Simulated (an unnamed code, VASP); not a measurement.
# Cross-check of Si2As4W (WSi2As4 bilayer, AB) between VASP and the unnamed code, part 2 of 2

One calculation is typed for both programs; each brings its own data sets. How far apart do they land? The cell is taken from a series of runs on this material, whose earlier steps may have relaxed, scaled, displaced or heated it; both programs get it as it stands.

VASP 6.6.1 and the unnamed code.

So far: The structure; VASP: single point, PBE with D3(BJ).

### 3. The unnamed code: single point, PBE with D3(BJ)

Level of this step: the unnamed code beside VASP: Kohn-Sham DFT, plane waves, PBE with D3(BJ) (unnamed code).

The unnamed code runs on its default PAW (the set named soft_2) files.

The same cell, functional, mesh and smearing now go to the unnamed code, which takes its cutoff from its data sets.

input.yaml reads:

```yaml
crystal:
  lattice:
    - [3.5628687929, 0.0, 0.0]
    - [-1.7814343964, 3.085534885, 0.0]
    - [0.0, 0.0, 40.9561138192]
  atoms:
    - { symbol: As, position: [0.0, 0.0, 0.2197474116] }
    - { symbol: Si, position: [0.3333333333, 0.6666666667, 0.2472853569] }
    - { symbol: As, position: [0.3333333333, 0.6666666667, 0.3044979878] }
    - { symbol: W, position: [0.0, 0.0, 0.3411877792] }
    - { symbol: As, position: [0.3333333333, 0.6666666667, 0.3778949642] }
    - { symbol: Si, position: [0.3333333333, 0.6666666667, 0.435041977] }
    - { symbol: As, position: [0.0, 0.0, 0.4625788641] }
    - { symbol: As, position: [0.3333333333, 0.6666666667, 0.5374698517] }
    - { symbol: Si, position: [0.6666666667, 0.3333333333, 0.5649579448] }
    - { symbol: As, position: [0.6666666667, 0.3333333333, 0.6221206396] }
    - { symbol: W, position: [0.3333333333, 0.6666666667, 0.6588106685] }
    - { symbol: As, position: [0.6666666667, 0.3333333333, 0.695501586] }
    - { symbol: Si, position: [0.6666666667, 0.3333333333, 0.7527142561] }
    - { symbol: As, position: [0.3333333333, 0.6666666667, 0.7802525884] }
kpoints:
  mp_grid: { grid: [18, 18, 1] }
  band_path:
    path: [[0, 0, 0], [0.5, 0, 0], [0.33333333, 0.33333333, 0], [0, 0, 0]]
    npoints: 16
hamiltonian:
  xc: pbe
  dispersion: d3bj
scf:
  occupations: { method: fermi_dirac, width: 0.05 }
  convergence: { dr2_threshold: 1.0e-10 }
efield:
  axis: 3
  dipole_correction: true
  ramp_position: 0.97
  ramp_width: 0.06
  amplitude: 0
output:
  dos: { projected: true, e_range: [-6, 5] }
  bader: true
  write_potential: true
  write_density: true
  volumetric_format: npy
  elf: true
```

Started as:

```
$ dft run input.yaml --threads 4 --pin off --max-ram 12288MiB --backend cpu --events-out ev --progress --plain --runs-dir out
```

Numbers of over 12 decimals in the logs are rounded to 6 here.

Log:

```text
Engine: dft, aarch64-unknown-linux-gnu
Pseudopotentials: kind: paw
Pseudopotential: As, paw, valence charge 15, recommended cutoff 420 eV (normal), As.paw
Pseudopotential: Si, paw, valence charge 4, recommended cutoff 420 eV (normal), Si.paw
Pseudopotential: W, paw, valence charge 14, recommended cutoff 420 eV (normal), W.paw
Functional definition: PBE
  parameter kappa = 0.804
  parameter beta = 0.066725
  exchange = pbe_x(kappa = kappa, mu = beta*pi^2/3)
  correlation = pbe_c(beta = beta)
Crystal: 14 atoms, lattice volume = 450.245 Å³
Basis set: ecut = 420 eV, 8675 PW (Γ)
Bands: 99, of which v1, the nominal top of the filled ones, is band 82 counted from 1 (81 counted from 0)
Symmetry: 6 space group operations
Space group: P3m1 (ITA 156), of the structure as read, at distance tolerance 7.7e-5 Å
k-points: 37 of 324 (time reversal used)
Non-local potential: As, projectors of the file, l = 0: 2, l = 1: 2, l = 2: 3, l = 3: 1
Non-local potential: Si, projectors of the file, l = 0: 2, l = 1: 2, l = 2: 2
Non-local potential: W, projectors of the file, l = 0: 3, l = 1: 2, l = 2: 2, l = 3: 1
PAW form: soft (Blöchl's): semilocal exchange-correlation on the pseudo side does not see the compensation charge
PAW one-centre angular grid: As, 590 points (default); XC on 64 Gauss nodes
PAW one-centre angular grid: Si, 110 points (default); XC on 64 Gauss nodes
PAW one-centre angular grid: W, 590 points (default); XC on 64 Gauss nodes
Initial density: superposition of atomic densities (neutral atoms: chi_scale 0, normalization atom), corrected by the library's trained network
Initial wavefunctions: pseudopotential atomic-orbital guess
Functional: x = pbe(κ = 0.804, μ = 0.219515), c = pbe(β = 0.066725)
SCF iter   1: F=—  HF=-62167.994649 eV  |F-HF|=—  |Δ(HF+E_count)|=         —  Δρ=5.15e-3  dr2=1.42e0  ethr=1.77e-3  p=0.002 e·Å  D=6.63e-4 V/Å  ΔV_dip=-0.03 eV  dr2_dipole=7.92e-4  V_vac-E_F(+/−)=4.75/4.78 eV  ⟨swp⟩=7.8  Hψ=15168  notcnv=0  defer=32
efield: sawtooth ramp at fractional position 0.9700 (set: `efield.ramp_position`, or a place that a band, a saddle search or an elastic batch's reference lends), width 0.0600; the density the first Hamiltonian is built on has a dipole p = 0.002 e·Å; the dipole correction subtracts the counter field D = 6.63e-4 V/Å, which shifts the + side's vacuum level by -0.03 eV against the − side's; the planar-averaged density in the ramp window peaks in size at 1.4e-5 e/Å³
preconditioner: auto → Resta (q_TF=auto, 2.306 Å⁻¹)  ε∞=4.1  [insulator: Δε(μ)=0.433 eV  Ē_g=8.225 eV  σ=0.050 eV  W_gap=0.97  n_scr=120 (ndim 8)  ℏωp=14.4 eV  f_vac=0.366  D(μ)=0.02/eV (n_scr^D=0)  ε∞_Penn≈4.1  vacuum switching on, ρ_ref=4.9e-3 e/Å³]
SCF iter   2: F=—  HF=-62167.921393 eV  |F-HF|=—  |Δ(HF+E_count)|=   7.33e-2  Δρ=4.64e-3  dr2=5.70e-1  ethr=8.68e-4  p=-0.006 e·Å  D=-2.44e-3 V/Å  ΔV_dip=0.10 eV  dr2_dipole=8.26e-4  V_vac-E_F(+/−)=4.17/4.07 eV  ⟨swp⟩=3.0  Hψ=4874  notcnv=0  defer=294
SCF iter   3: F=—  HF=-62167.867298 eV  |F-HF|=—  |Δ(HF+E_count)|=   5.41e-2  Δρ=1.35e-3  dr2=1.09e-2  ethr=3.47e-4  p=-0.002 e·Å  D=-6.27e-4 V/Å  ΔV_dip=0.03 eV  dr2_dipole=2.78e-5  V_vac-E_F(+/−)=4.37/4.34 eV  ⟨swp⟩=2.8  Hψ=4274  notcnv=0  defer=294
SCF iter   4: F=—  HF=-62167.866774 eV  |F-HF|=—  |Δ(HF+E_count)|=   5.24e-4  Δρ=5.31e-4  dr2=2.44e-3  ethr=6.68e-6  p=-0.004 e·Å  D=-1.50e-3 V/Å  ΔV_dip=0.06 eV  dr2_dipole=1.30e-4  V_vac-E_F(+/−)=4.40/4.34 eV  ⟨swp⟩=2.2  Hψ=5353  notcnv=0  defer=283
SCF iter   5: F=—  HF=-62167.866962 eV  |F-HF|=—  |Δ(HF+E_count)|=   1.88e-4  Δρ=1.93e-4  dr2=1.42e-3  ethr=1.49e-6  p=-0.001 e·Å  D=-2.18e-4 V/Å  ΔV_dip=0.01 eV  dr2_dipole=1.58e-4  V_vac-E_F(+/−)=4.35/4.35 eV  ⟨swp⟩=2.0  Hψ=4532  notcnv=0  defer=283
SCF iter   6: F=—  HF=-62167.866890 eV  |F-HF|=—  |Δ(HF+E_count)|=   7.18e-5  Δρ=9.16e-5  dr2=6.96e-5  ethr=8.67e-7  p=-0.003 e·Å  D=-1.04e-3 V/Å  ΔV_dip=0.04 eV  dr2_dipole=7.76e-6  V_vac-E_F(+/−)=4.40/4.35 eV  ⟨swp⟩=2.0  Hψ=3876  notcnv=0  defer=277
SCF iter   7: F=—  HF=-62167.866898 eV  |F-HF|=—  |Δ(HF+E_count)|=   7.38e-6  Δρ=3.16e-5  dr2=1.05e-5  ethr=4.24e-8  p=-0.002 e·Å  D=-7.91e-4 V/Å  ΔV_dip=0.03 eV  dr2_dipole=3.80e-6  V_vac-E_F(+/−)=4.39/4.36 eV  ⟨swp⟩=2.3  Hψ=4483  notcnv=0  defer=277
SCF iter   8: F=—  HF=-62167.867072 eV  |F-HF|=—  |Δ(HF+E_count)|=   1.74e-4  Δρ=1.82e-5  dr2=1.00e-5  ethr=6.43e-9  p=-0.003 e·Å  D=-1.02e-3 V/Å  ΔV_dip=0.04 eV  dr2_dipole=5.55e-6  V_vac-E_F(+/−)=4.40/4.36 eV  ⟨swp⟩=2.1  Hψ=4324  notcnv=0  defer=277
SCF iter   9: F=—  HF=-62167.867072 eV  |F-HF|=—  |Δ(HF+E_count)|=   1.11e-7  Δρ=9.38e-6  dr2=7.69e-7  ethr=6.11e-9  p=-0.002 e·Å  D=-8.82e-4 V/Å  ΔV_dip=0.04 eV  dr2_dipole=5.52e-8  V_vac-E_F(+/−)=4.40/4.36 eV  ⟨swp⟩=2.0  Hψ=3900  notcnv=0  defer=277
[...]
SCF iter  16: F=-62167.867072 eV  HF=-62167.867072 eV  |F-HF|=1.96e-10  |Δ(HF+E_count)|=  2.18e-11  Δρ=6.90e-8  dr2=3.79e-11  ethr=1.00e-12  p=-0.002 e·Å  D=-8.93e-4 V/Å  ΔV_dip=0.04 eV  dr2_dipole=1.09e-11  V_vac-E_F(+/−)=4.40/4.36 eV  ⟨swp⟩=11.3  Hψ=12992  notcnv=0
SCF 1 converged in 16 iterations: F = -62167.867072 eV  dr2 = 3.79e-11
  greatest PAW one-centre occupation: 0.999 electrons in one spin orbital (limit 2), on the W atom at site 10 (counted from 0), in its partial waves of l = 0
NSCF: frozen V_eff on 49 k-points
efield: sawtooth ramp at fractional position 0.9700 (kept from the solve that this one continues, or follows in the run), width 0.0600; the density the first Hamiltonian is built on has a dipole p = -0.002 e·Å; the dipole correction subtracts the counter field D = -8.93e-4 V/Å, which shifts the + side's vacuum level by +0.04 eV against the − side's; the planar-averaged density in the ramp window peaks in size at 6.4e-7 e/Å³
WARN: The output density's exchange-correlation potential varies sharply where the density is thin. Do not read a vacuum level from v_tot or v_xc, or from such a field of the output density. On a cell that repeats whose density bears no net charge and no dipole along the vacuum's axis use v_es (v_loc + v_h of the components); under efield.dipole_correction with no amplitude use v_es + v_field, which holds any externa [...]
SCF converged after 16 iterations
Free energy (F): -62167.867072 eV
Harris-Foulkes:  -62167.867072 eV  (|F-HF|=1.96e-10)
Internal energy: -62167.867017 eV  (E = F + TS)
E sigma→0 (E₀):  -62167.867045 eV
Entropy (-TS):   -0.000055 eV (-0.004 meV/atom)
Fermi energy:    5.166077 eV
Dipole field:    D = -0.000890 V/Å  (p = -0.002215 e·Å, saw-weighted, corrected)
Work function:   Φ+ = 4.3995 eV   Φ− = 4.3631 eV
Levels:          The Fermi level and band energies are counted from a zero that moves with the ramp; work functions are not
--- Per-component energies (eV) ---
  E_band       = -3154.460849
  E_kinetic    = 1894.793551
  E_local      = -237463.463735  (includes V_loc(G=0)·N_el)
  E_nonlocal   = -5256.073964
  E_hartree    = 118690.577939
  E_xc         = -1391.156607
  E_vxc        = -1302.557272  (∫ρ·V_xc dr)
  E_paw        = -33860.488727  (= ΣΔE_a)
  E_vpaw       = 1591.683902  (= ΣTr[D̂ρ^β])
  E_aug_tail   = -0.000049  (compensation charges beyond the density's cutoff)
  E_efield     = 0.000001  (sawtooth field / dipole correction)
  E_vefield    = 0.000036  (∫n·V_field dr)
  E_ewald      = 95223.383196
  E_disp       = -5.438622  (pairwise vdW)
  E_smearing   = -0.000055  (= −TS)
  E_closure    = -0.000000  (closes the sum)
  Σ components = -62167.867072   (vs F -62167.867072, Δ=0.00e0)
--- Band table (eV; the first three rows and the last of 37) ---
  k-point 0: bands = [... 78 lower, 4.2798, 4.2798, 4.3876, 4.8359, 7.4878, 7.5237, 7.5238, 7.5238, ... 13 higher]
  k-point 1: bands = [... 78 lower, 4.1519, 4.1927, 4.4334, 4.8048, 7.3621, 7.3974, 7.4607, 7.5501, ... 13 higher]
  k-point 2: bands = [... 78 lower, 3.9453, 3.9700, 4.4086, 4.6821, 7.0003, 7.0506, 7.0861, 7.2899, ... 13 higher]
  k-point 36: bands = [... 78 lower, 3.5916, 3.6289, 4.7378, 4.7869, 5.5359, 5.5703, 5.8442, 5.9332, ... 13 higher]
--- Bader charges: 14 sites ---
  site symbol  charge [e]  shift [e]
     0     As     -0.8055     0.0114
     1     Si      1.1029     0.0152
     2     As     -0.7199     0.0033
     3      W      0.8446     0.0010
     4     As     -0.7219     0.0036
     5     Si      1.1039     0.0155
     6     As     -0.8038     0.0114
     7     As     -0.8057     0.0116
     8     Si      1.1059     0.0157
     9     As     -0.7228     0.0035
    10      W      0.8444     0.0010
    11     As     -0.7195     0.0033
    12     Si      1.1029     0.0152
    13     As     -0.8054     0.0114
  estimated error of the sums over rays = 6.9e-4 e
```

Run time: 2.9 min. Hardware: 4 threads of Arm Neoverse V1, shared host; peak memory 2.6 GiB.

The column dr2 measures how far the density is from self-consistency, as an energy; F and HF (Harris–Foulkes) agree once it is small.

### 4. Comparison

Known differences besides the potentials themselves: the data sets hold 164 valence electrons in the unnamed code (on its default PAW (the set named soft_2) files) and 68 in VASP; the cutoff is 420 eV in the unnamed code and 520 eV in VASP. Total energies have different zeros and are not compared.

Compared:

```csv
quantity,unnamed code,VASP,difference
gap on the k mesh (eV),0.700,0.692,+0.008
```

A gap on the mesh is an upper bound, since the band edges may lie between its points; neither run holds spin-orbit coupling, which can move the band edges of a compound of W. Where the cell holds vacuum, a pressure given here is an average over it and none of the material.

### 5. Results

* difference in gap on the k mesh (single point, PBE with D3(BJ)): 0.0075 eV

In words: The difference in gap on the k mesh is 0.0075 eV (single point, PBE with D3(BJ)), within the 0.08 eV picked in this series as the mark of a large difference. The data sets hold unlike numbers of valence electrons (164 in the unnamed code and 68 in VASP), so part of the differences may come from the potentials. Such differences can come from data sets, numerical settings and the points named under the comparisons, not from the functional's error against experiment.

[Lines on the potential files, build, host, timing and source positions are cut from VASP's logs without a mark.]

[Logs are printed without paths, hosts, clocks, repeated set-up lines and the standing remarks that a program may print on its own settings, such as how far it seeks lower states.]

[Hosts, paths, dates, database ids (printed as entryN), source tags and the programs' standing remarks are cut or masked in the printed files.]

[VASP runs that did not converge can be left out without a line of their own.]
